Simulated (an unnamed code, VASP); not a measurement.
# TeWS: VASP beside the unnamed code

Wanted: the spread between two codes on one cell, functional and k mesh. Of the first pair: The structure shown is the start of the unnamed-code relaxation below; VASP solves that cell, so the two are compared at the walk's first step.

Calculated with the unnamed code; plane waves, with VASP 6.6.1 beside it; PBE with D3(BJ).

## Step 1: Starting point

The cell holds 3 atoms: 1 W, 1 S and 1 Te. Its edges and angles: a = 3.368 Å, b = 3.368 Å, c = 34.000 Å, α = 90.0°, β = 90.0°, γ = 120.0°. Vacuum lies along c.

As a file:

```cif
data_structure
_symmetry_space_group_name_H-M 'P 1'
_symmetry_Int_Tables_number 1
_cell_length_a 3.3675
_cell_length_b 3.3675
_cell_length_c 34.0000
_cell_angle_alpha 90.000
_cell_angle_beta 90.000
_cell_angle_gamma 120.000
_cell_volume 333.91
loop_
_atom_site_label
_atom_site_type_symbol
_atom_site_fract_x
_atom_site_fract_y
_atom_site_fract_z
_atom_site_occupancy
W1 W 0.33333 0.66667 0.50000 1
S2 S 0.66667 0.33333 0.54971 1
Te3 Te 0.66667 0.33333 0.45029 1
```

## Step 2: unnamed code: relaxation, PBE with D3(BJ)

The unnamed code runs on its PAW soft_1 files.

The two programs are compared at the cell with which this relaxation starts, whose forces are those of its first step.

input.yaml

```yaml
crystal:
  lattice:
    - [3.3675, 0.0, 0.0]
    - [-1.68375, 2.9163405472, 0.0]
    - [0.0, 0.0, 34.0]
  atoms:
    - { symbol: W, position: [0.3333333333, 0.6666666667, 0.5] }
    - { symbol: S, position: [0.6666666667, 0.3333333333, 0.5497058823] }
    - { symbol: Te, position: [0.6666666667, 0.3333333333, 0.4502941177] }
  periodic: [true, true, false]
kpoints:
  mp_grid: { grid: [9, 9, 1] }
hamiltonian:
  xc: pbe
  dispersion: d3bj
  pseudopotentials: { kind: paw, paw: { folder: soft_1 } }
scf:
  occupations: { method: fermi_dirac, width: 0.02 }
relax:
  f_tol: 0.01
  max_steps: 100
  cell: {}
```

On the command line:

```
> dft run input.yaml --threads 4 --pin off --max-ram 17510MiB --backend cpu --events-out ev --progress --plain --runs-dir out
```

Numbers of over 12 decimals in the logs are rounded to 6 here.

The program printed:

```text
Engine: dft, aarch64-unknown-linux-gnu
Pseudopotentials: kind: paw
Pseudopotential: W, paw, valence charge 14, recommended cutoff 420 eV (normal), soft_1/W.paw
Pseudopotential: S, paw, valence charge 6, recommended cutoff 420 eV (normal), soft_1/S.paw
Pseudopotential: Te, paw, valence charge 16, recommended cutoff 420 eV (normal), soft_1/Te.paw
Functional definition: PBE
  parameter kappa = 0.804
  parameter beta = 0.066725
  exchange = pbe_x(kappa = kappa, mu = beta*pi^2/3)
  correlation = pbe_c(beta = beta)
Crystal: 3 atoms, lattice volume = 333.906 Å³
Basis set: ecut = 420 eV, 6581 PW (Γ), exchange–correlation on 48×48×480 points (8 copies of the dense FFT grid, shifted against one another)
Bands: 22, of which v1, the nominal top of the filled ones, is band 18 counted from 1 (17 counted from 0)
Symmetry: 6 space group operations
Space group: P3m1 (ITA 156), of the structure as read, at distance tolerance 6.9e-5 Å
k-points: 12 of 81 (time reversal used)
Non-local potential: W, projectors of the file, l = 0: 3, l = 1: 2, l = 2: 2, l = 3: 1
Non-local potential: S, projectors of the file, l = 0: 2, l = 1: 2, l = 2: 1
Non-local potential: Te, projectors of the file, l = 0: 2, l = 1: 2, l = 2: 2, l = 3: 1
PAW form: soft (Blöchl's): semilocal exchange-correlation on the pseudo side does not see the compensation charge
PAW one-centre angular grid: W, 590 points (default); XC on 64 Gauss nodes
PAW one-centre angular grid: S, 110 points (default); XC on 64 Gauss nodes
PAW one-centre angular grid: Te, 590 points (default); XC on 64 Gauss nodes
Initial density: superposition of atomic densities (neutral atoms: chi_scale 0, normalization atom)
Initial wavefunctions: pseudopotential atomic-orbital guess
Functional: x = pbe(κ = 0.804, μ = 0.219515), c = pbe(β = 0.066725)
SCF iter   1: F=—  HF=-18269.930417 eV  |F-HF|=—  |Δ(HF+E_count)|=         —  Δρ=1.57e-2  dr2=2.06e0  ethr=3.10e-3  ⟨swp⟩=19.9  Hψ=2628  notcnv=0
preconditioner: auto → Resta (q_TF=auto, 1.882 Å⁻¹)  ε∞=2.2  [insulator: Δε(μ)=1.324 eV  Ē_g=7.975 eV  σ=0.020 eV  W_gap=1.00  n_scr=20 (ndim 8)  ℏωp=8.6 eV  f_vac=0.775  D(μ)=0.00/eV (n_scr^D=0)  ε∞_Penn≈2.2  vacuum switching on, ρ_ref=4.6e-3 e/Å³]
SCF iter   2: F=—  HF=-18269.870456 eV  |F-HF|=—  |Δ(HF+E_count)|=   6.00e-2  Δρ=1.04e-2  dr2=3.46e0  ethr=3.10e-3  ⟨swp⟩=5.3  Hψ=744  notcnv=0
SCF iter   3: F=—  HF=-18269.627728 eV  |F-HF|=—  |Δ(HF+E_count)|=   2.43e-1  Δρ=7.37e-3  dr2=6.01e-1  ethr=3.10e-3  ⟨swp⟩=4.6  Hψ=577  notcnv=0
SCF iter   4: F=—  HF=-18269.575499 eV  |F-HF|=—  |Δ(HF+E_count)|=   5.22e-2  Δρ=3.09e-3  dr2=8.53e-2  ethr=1.67e-3  ⟨swp⟩=2.6  Hψ=454  notcnv=0
SCF iter   5: F=—  HF=-18269.569063 eV  |F-HF|=—  |Δ(HF+E_count)|=   6.44e-3  Δρ=1.33e-3  dr2=5.70e-3  ethr=2.37e-4  ⟨swp⟩=4.2  Hψ=556  notcnv=0
SCF iter   6: F=—  HF=-18269.568983 eV  |F-HF|=—  |Δ(HF+E_count)|=   8.03e-5  Δρ=5.03e-4  dr2=5.63e-4  ethr=1.58e-5  ⟨swp⟩=3.4  Hψ=626  notcnv=0
SCF iter   7: F=—  HF=-18269.569056 eV  |F-HF|=—  |Δ(HF+E_count)|=   7.27e-5  Δρ=1.29e-4  dr2=5.87e-5  ethr=1.56e-6  ⟨swp⟩=3.4  Hψ=537  notcnv=0
SCF iter   8: F=—  HF=-18269.569040 eV  |F-HF|=—  |Δ(HF+E_count)|=   1.61e-5  Δρ=3.32e-5  dr2=3.20e-6  ethr=1.63e-7  ⟨swp⟩=3.0  Hψ=483  notcnv=0
SCF iter   9: F=—  HF=-18269.569042 eV  |F-HF|=—  |Δ(HF+E_count)|=   2.19e-6  Δρ=6.42e-6  dr2=1.01e-7  ethr=8.88e-9  ⟨swp⟩=3.4  Hψ=573  notcnv=0
SCF iter  10: F=-18269.569042 eV  HF=-18269.569042 eV  |F-HF|=2.82e-9  |Δ(HF+E_count)|=   4.14e-8  Δρ=1.55e-6  dr2=9.28e-9  ethr=2.78e-10  ⟨swp⟩=7.9  Hψ=1324  notcnv=0
SCF 1 converged in 10 iterations: F = -18269.569042 eV  dr2 = 9.28e-9
  greatest PAW one-centre occupation: 0.999 electrons in one spin orbital (limit 2), on the W atom at site 0 (counted from 0), in its partial waves of l = 0
relax step   1: F+E_penalty+E_count = -18269.56904180 eV  Δ(F+E_penalty+E_count) = +0.000e0 eV  max|allowed force component| = 5.847e0 eV/Å  Δτ_max = 0.0000 Å  P = +0.940 N/m  Ω = 333.906 Å³  fix = [c, alpha, beta]  reactions: c +0.000 N/m  (10 SCF iters, dr2 threshold 1.00e-7 eV, accepted)
[...]
relax step   3: F+E_penalty+E_count = -18270.18569077 eV  Δ(F+E_penalty+E_count) = -8.450e-2 eV  max|allowed force component| = 4.122e-1 eV/Å  Δτ_max = 0.0427 Å  P = -0.928 N/m  Ω = 327.980 Å³  energy of the carried Pulay correction = +3.079e-4 eV  fix = [c, alpha, beta]  reactions: c -0.000 N/m  (9 SCF iters, dr2 threshold 3.00e-7 eV, accepted)
[...]
relax step   4: F+E_penalty+E_count = -18270.19202581 eV  Δ(F+E_penalty+E_count) = -6.335e-3 eV  max|allowed force component| = 1.514e-1 eV/Å  Δτ_max = 0.0277 Å  P = +0.207 N/m  Ω = 326.713 Å³  energy of the carried Pulay correction = +3.743e-4 eV  fix = [c, alpha, beta]  reactions: c +0.000 N/m  (8 SCF iters, dr2 threshold 3.00e-7 eV, accepted)
[...]
relax step   5: F+E_penalty+E_count = -18270.19296315 eV  Δ(F+E_penalty+E_count) = -9.373e-4 eV  max|allowed force component| = 7.465e-3 eV/Å  Δτ_max = 0.0093 Å  P = +0.015 N/m  Ω = 326.365 Å³  energy of the carried Pulay correction = +3.927e-4 eV  fix = [c, alpha, beta]  reactions: c +0.000 N/m  (6 SCF iters, dr2 threshold 3.00e-7 eV, accepted)
[...]
relax step   6: F+E_penalty+E_count = -18270.19257912 eV  Δ(F+E_penalty+E_count) = +3.840e-4 eV  max|allowed force component| = 7.067e-3 eV/Å  Δτ_max = 0.0000 Å  P = +0.014 N/m  Ω = 326.365 Å³  fix = [c, alpha, beta]  reactions: c +0.000 N/m  stress off target by 1.43e-2 N/m on what of the cell is left free  SCF on the basis re-selected at this cell (its energy is not comparable with the rows above)  (7 SCF iters)
basis re-selected at this cell: Δ(F+E_penalty+E_count) = +3.840e-4 eV, ΔP = -0.001 N/m vs the last step (what re-selecting the basis moved, of the pressure what is left beyond the Pulay correction that the steps carried, after the strain that the cell walked since its last selection, with what the two solves' SCF thresholds leave and, on support functions, any second-order correction that the steps lacked; it is no m [...]
SCF converged after 7 iterations
Free energy (F): -18270.192579 eV
Harris-Foulkes:  -18270.192579 eV  (|F-HF|=1.27e-10)
Internal energy: -18270.192579 eV  (E = F + TS)
E sigma→0 (E₀):  -18270.192579 eV
Fermi energy:    -4.358536 eV
--- Per-component energies (eV) ---
  E_band       = -1018.624527
  E_kinetic    = 701.033182
  E_local      = -86758.076618  (includes V_loc(G=0)·N_el)
  E_nonlocal   = 76.084936
  E_hartree    = 42973.903456
  E_xc         = -479.079403
  E_vxc        = -416.132935  (∫ρ·V_xc dr)
  E_paw        = -13858.460800  (= ΣΔE_a)
  E_vpaw       = -569.339631  (= ΣTr[D̂ρ^β])
  E_aug_tail   = 0.000235  (compensation charges beyond the density's cutoff)
  E_ewald      = 39075.454893
  E_disp       = -1.052460  (pairwise vdW)
  E_smearing   = -0.000000  (= −TS)
  E_closure    = 0.000000  (closes the sum)
  Σ components = -18270.192579   (vs F -18270.192579, Δ=0.00e0)
--- Forces (eV/Å), atoms counted from 1 ---
  atom   1  W      0.00000000     0.00000000    -0.00164418
  atom   2  S      0.00000000     0.00000000    -0.00542299
  atom   3  Te    -0.00000000    -0.00000000     0.00706759
  max |Σ_I F_I| component: 4.13e-7 eV/Å
--- 2D stress c σ (N/m, compression-positive) ---
        0.014298      -0.000000      -0.000000
        0.000000       0.014298      -0.000000
       -0.000000      -0.000000       0.000000
  P = ½ c Tr σ = 0.0143 N/m
--- Relaxed structure (5 steps of the walk, 5 accepted, 1 SCFs on fresh bases) ---
  F+E_penalty+E_count = -18270.19257912 eV   max|allowed force component| = 7.067e-3 eV/Å   (the final SCF, on the basis selected at the relaxed cell)
  cell:  # Å, volume = 326.3654 Å³
    - [3.329257, 0.0, 0]
    - [-1.664628, 2.883221, 0]
    - [0, 0, 34.0]
  atoms:
    - { symbol: W, position: [0.333333, 0.666667, 0.504227] }
    - { symbol: S, position: [0.666667, 0.333333, 0.547999] }
    - { symbol: Te, position: [0.666667, 0.333333, 0.447775] }
```

Elapsed: 14 s, on 4 threads of Arm Neoverse V2, shared host; peak memory 0.59 GiB.

The column dr2 measures how far the density is from self-consistency, as an energy; F and HF (Harris–Foulkes) agree once it is small.

## Step 3: VASP: single point, PBE with D3(BJ), start cell, pair 1

The same cell, functional, mesh and smearing now go to VASP, with its own data sets.

Lines of VASP's logs that name or quote its potential files are left out.

INCAR

```
SYSTEM = TeWS
PREC = Accurate
ENCUT = 520
EDIFF = 1E-06
NELM = 120
ISMEAR = -1
SIGMA = 0.02
LREAL = .FALSE.
ALGO = Normal
GGA = PE
IVDW = 12
NBANDS = 15
LASPH = .TRUE.
LORBIT = 11
LWAVE = .FALSE.
LCHARG = .FALSE.
ISIF = 2
LDIPOL = .TRUE.
IDIPOL = 3
DIPOL = 0.5 0.5 0.5
LVHAR = .TRUE.
GGA_COMPAT = .FALSE.
EFERMI = MIDGAP
NELMDL = -8
KPAR = 2
```

POSCAR

```
TeWS
1.0
    3.3675000000      0.0000000000      0.0000000000
   -1.6837500000      2.9163410000      0.0000000000
    0.0000000000      0.0000000000     34.0000000000
W S Te
1 1 1
Direct
    0.3333332762      0.6666665524      0.5000000000
    0.6666667238      0.3333334476      0.5497058824
    0.6666667238      0.3333334476      0.4502941176
```

KPOINTS

```
Automatic mesh
0
Gamma
9 9 1
0 0 0
```

PAW data sets: W, S and Te (PBE family, release 64).

On the command line:

```
> mpirun -np 2 vasp_std
```

The program printed:

```text
[banner, memory and clock lines left out]
running    2 mpi-ranks, on    1 nodes
 distrk:  each k-point on    1 cores,    2 groups
 distr:  one band on    1 cores,    1 groups

 POSCAR found type information on POSCAR W S Te
 POSCAR found :  3 types and       3 ions
 LDA part: xc-table for (Slater+PW92), standard interpolation
 POSCAR, INCAR and KPOINTS ok, starting setup
 FFT: planning ... GRIDC
 FFT: planning ... GRID_SOFT
 FFT: planning ... GRID
 WAVECAR not read
 entering main loop
       N       E                     dE             d eps       ncg     rms          rms(c)
DAV:   1     0.134565002285E+03    0.13457E+03   -0.53693E+03   360   0.820E+02
DAV:   2    -0.431553048052E+01   -0.13888E+03   -0.12723E+03   641   0.144E+02
DAV:   3    -0.214139277106E+02   -0.17098E+02   -0.16954E+02   486   0.656E+01
DAV:   4    -0.218611169781E+02   -0.44719E+00   -0.44350E+00   494   0.135E+01
DAV:   5    -0.218743991694E+02   -0.13282E-01   -0.13278E-01   497   0.229E+00
DAV:   6    -0.218749218056E+02   -0.52264E-03   -0.52263E-03   557   0.410E-01
DAV:   7    -0.218749279305E+02   -0.61249E-05   -0.61248E-05   505   0.424E-02
DAV:   8    -0.218749280273E+02   -0.96768E-07   -0.96771E-07   453   0.474E-03    0.222E+01
DAV:   9    -0.210112500648E+02    0.86368E+00   -0.24514E+00   573   0.127E+01    0.102E+01
DAV:  10    -0.209556596700E+02    0.55590E-01   -0.19698E+00   472   0.106E+01    0.538E+00
DAV:  11    -0.207597983740E+02    0.19586E+00   -0.29799E-01   509   0.552E+00    0.489E-01
DAV:  12    -0.207644875082E+02   -0.46891E-02   -0.73900E-02   458   0.169E+00    0.455E-01
DAV:  13    -0.207639657957E+02    0.52171E-03   -0.18757E-03   538   0.303E-01    0.372E-01
DAV:  14    -0.207633697292E+02    0.59607E-03   -0.11842E-03   479   0.208E-01    0.252E-01
[...]
DAV:  21    -0.207632603687E+02   -0.30418E-04   -0.28830E-06   479   0.675E-03    0.731E-03
DAV:  22    -0.207632869376E+02   -0.26569E-04   -0.44644E-07   341   0.417E-03    0.744E-03
DAV:  23    -0.207633092072E+02   -0.22270E-04   -0.98100E-07   353   0.330E-03    0.583E-03
DAV:  24    -0.207633118334E+02   -0.26262E-05   -0.51109E-08   404   0.128E-03    0.412E-03
DAV:  25    -0.207633231240E+02   -0.11291E-04   -0.14501E-07   306   0.143E-03    0.222E-03
DAV:  26    -0.207633260865E+02   -0.29624E-05   -0.14649E-07   334   0.131E-03    0.292E-03
DAV:  27    -0.207633272800E+02   -0.11935E-05   -0.59161E-08   299   0.117E-03    0.154E-03
DAV:  28    -0.207633277608E+02   -0.48081E-06   -0.10433E-08   313   0.613E-04
   1 F= -.21796860E+02 E0= -.21796860E+02  d E =-.315839E-16
```

(Continued in part 2 of 2.)

[Lines on the potential files, build, host, timing and source positions are cut from VASP's logs without a mark.]

[Logs are printed without paths, hosts, clocks, repeated set-up lines and the standing remarks that a program may print on its own settings, such as how far it seeks lower states.]

[Hosts, paths, dates, database ids (printed as entryN), source tags and the programs' standing remarks are cut or masked in the printed files.]

[VASP runs that did not converge can be left out without a line of their own.]
